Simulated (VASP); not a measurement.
These are PBE GGA with D3 dispersion (zero damping), VASP's PBE PAW potentials (set 64) (plane waves; VASP) values and carry that method's errors.

A VASP calculation is set up with these files.

KPOINTS:
```
k-points along high-symmetry lines
10
Line-mode
Reciprocal
  0.000000   0.000000   0.000000 ! GAMMA
  0.500000  -0.000000   0.000000 ! M

  0.500000  -0.000000   0.000000 ! M
  0.333333   0.333333   0.000000 ! K

  0.333333   0.333333   0.000000 ! K
  0.000000   0.000000   0.000000 ! GAMMA

  0.000000   0.000000   0.000000 ! GAMMA
  0.000000   0.000000   0.500000 ! A

  0.000000   0.000000   0.500000 ! A
  0.500000  -0.000000   0.500000 ! L

  0.500000  -0.000000   0.500000 ! L
  0.333333   0.333333   0.500000 ! H

  0.333333   0.333333   0.500000 ! H
  0.000000   0.000000   0.500000 ! A

  0.500000  -0.000000   0.500000 ! L
  0.500000  -0.000000   0.000000 ! M

  0.333333   0.333333   0.500000 ! H
  0.333333   0.333333   0.000000 ! K
```

POSCAR:
```
PtSe2
1
    1.8952393547    -3.2826511104    -0.0000000000
    1.8952393547     3.2826511104     0.0000000000
    0.0000000000    -0.0000000000     4.7492300120
Pt Se
1 2
Direct
  0.0000000000   0.0000000000   0.0000000000
  0.3333330000   0.6666670000   0.2679058825
  0.6666670000   0.3333330000   0.7320941175
```

INCAR:
```
ALGO=Normal
EDIFF=1E-7
ENCUT=520
GGA=PE
ICHARG=11
ISMEAR=0
IVDW=11
LASPH=.TRUE.
LCHARG=.FALSE.
LMAXMIX=6
LORBIT=11
LREAL=.FALSE.
LWAVE=.FALSE.
NELM=100
PREC=Accurate
SIGMA=0.05
SYSTEM=PtSe2
```

POTCAR, in this order: Pt Se (PBE.64 set). Program: vasp_std. Read from the step before: CHGCAR.

What VASP printed:

File OSZICAR:
```
       N       E                     dE             d eps       ncg     rms          rms(c)
DAV:   1     0.117058872797E+03    0.11706E+03   -0.10337E+04  2724   0.129E+03
DAV:   2    -0.925539463569E+01   -0.12631E+03   -0.12345E+03  3463   0.242E+02
DAV:   3    -0.138823626391E+02   -0.46270E+01   -0.45777E+01  3289   0.480E+01
DAV:   4    -0.139219765630E+02   -0.39614E-01   -0.39355E-01  3337   0.473E+00
DAV:   5    -0.139224560134E+02   -0.47945E-03   -0.47944E-03  3352   0.501E-01
DAV:   6    -0.139224676643E+02   -0.11651E-04   -0.11650E-04  3456   0.767E-02
DAV:   7    -0.139224679998E+02   -0.33554E-06   -0.33592E-06  3400   0.124E-02
DAV:   8    -0.139224680098E+02   -0.99983E-08   -0.97907E-08  3032   0.220E-03
   1 F= -.15136614E+02 E0= -.15135540E+02  d E =-.214773E-02
```

### OUTCAR
```
 val. band max:        6.7299603441   @ k =   0.3333   0.3333   0.0000

 cond. band min:       6.7570270720   @ k =   0.3889   0.2222   0.0000



 k-point     1 :       0.0000    0.0000    0.0000
  band No.  band energies     occupation
      1      -8.9220      2.00000
      2      -5.7148      2.00000
      3      -0.3101      2.00000
      4       0.5403      2.00000
      5       0.5404      2.00000
      6       3.0010      2.00000
      7       3.0011      2.00000
      8       4.3305      2.00000
      9       5.7450      2.00000
     10       5.7450      2.00000
     11       7.6080      0.00000
     12       7.7371      0.00000
     13       7.7371      0.00000
     14      10.0555      0.00000
     15      10.8257      0.00000

 k-point     2 :       0.0556    0.0000    0.0000
  band No.  band energies     occupation
      1      -8.8889      2.00000
      2      -5.7368      2.00000
      3      -0.2683      2.00000
      4       0.5623      2.00000
      5       0.5770      2.00000
      6       2.9591      2.00000
      7       2.9765      2.00000
      8       4.2564      2.00000
      9       5.5769      2.00000
     10       5.6822      2.00000
     11       7.1480      0.00000
     12       7.7935      0.00000
     13       8.1137      0.00000
     14      10.2759      0.00000
     15      11.0315      0.00000

 k-point     3 :       0.1111    0.0000    0.0000
  band No.  band energies     occupation
      1      -8.7911      2.00000
      2      -5.8005      2.00000
      3      -0.1454      2.00000
      4       0.6267      2.00000
      5       0.6841      2.00000
      6       2.8136      2.00000
      7       2.9099      2.00000
      8       4.0237      2.00000
      9       5.2360      2.00000
     10       5.5067      2.00000
     11       6.6379      1.99905
     12       7.9498      0.00000
     13       8.3748      0.00000
     14      10.8157      0.00000
     15      11.5669      0.00000

...
```

The density is held fixed in this step, so its total energy and stress have no physical meaning. Unless said otherwise, spin-orbit coupling is left out, though it shifts the bands of the heavy elements here.

The printed valence band maximum and conduction band minimum don't mark a gap. Band 11 is empty at Γ and filled at the third k-point, so it crosses the Fermi level and the compound is metallic here. The two values are only the sampled levels just below and above the Fermi level.

The compound is PtSe2 in the 1T layered structure. It was relaxed first.
